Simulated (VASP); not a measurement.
Consider the following.

```
CdSe
1.0
    0.00000     3.09567     3.09567
    3.09567     0.00000     3.09567
    3.09567     3.09567     0.00000
Cd Se
1 1
Direct
  0.00000   0.00000   0.00000
  0.25000   0.25000   0.25000
```

Level of theory: PBE GGA, VASP's PBE PAW potentials (set 64) (plane waves; VASP). Settings: 480 eV cut-off, 10×10×10 Γ-centred mesh, Gaussian smearing of 0.050 eV, potentials Cd Se.

Each row applies one change to this cell, which was relaxed at other settings and keeps the small stress of the first row; at a fixed cut-off the stress holds a Pulay part, so it need not integrate to ΔE exactly. Stress is in GPa, positive when the cell is compressed; gaps are those on the k-mesh, and 0.00 means metallic.

```tsv
change	ΔE (meV/atom)	σxx	σyy	σzz	largest shear component, with its sign (GPa)	gap (eV)
none	0.0	0.32	0.32	0.32	0.00	0.50
shear strain γ_xy = +0.5 % with the ions relaxed	0.0	0.32	0.32	0.32	-0.11	0.49
shear strain γ_xy = -0.5 % with the ions relaxed	0.0	0.32	0.32	0.32	0.11	0.49
shear strain γ_xy = +1.0 % with the ions relaxed	0.2	0.32	0.32	0.32	-0.22	0.48
shear strain γ_xy = -1.0 % with the ions relaxed	0.2	0.32	0.32	0.32	0.22	0.48
shear strain γ_xy = +1.5 % with the ions relaxed	0.5	0.32	0.32	0.32	-0.31	0.47
shear strain γ_xy = -1.5 % with the ions relaxed	0.5	0.32	0.32	0.32	0.31	0.47
shear strain γ_xy = +2.0 % with the ions relaxed	0.8	0.32	0.32	0.32	-0.42	0.45
shear strain γ_xy = -2.0 % with the ions relaxed	0.8	0.32	0.32	0.32	0.42	0.45
shear strain γ_xy = +2.5 % with the ions relaxed	1.3	0.32	0.32	0.32	-0.54	0.44
shear strain γ_xy = -2.5 % with the ions relaxed	1.3	0.32	0.32	0.32	0.54	0.44
shear strain γ_xy = +3.0 % with the ions relaxed	1.8	0.32	0.32	0.32	-0.65	0.43
shear strain γ_xy = -3.0 % with the ions relaxed	1.8	0.32	0.32	0.32	0.65	0.43
```

Failed runs are left out, and for metals the shear rows, which the mesh's noise covers.

The compound is CdSe in the zinc blende structure, whereas wurtzite is the usual form.
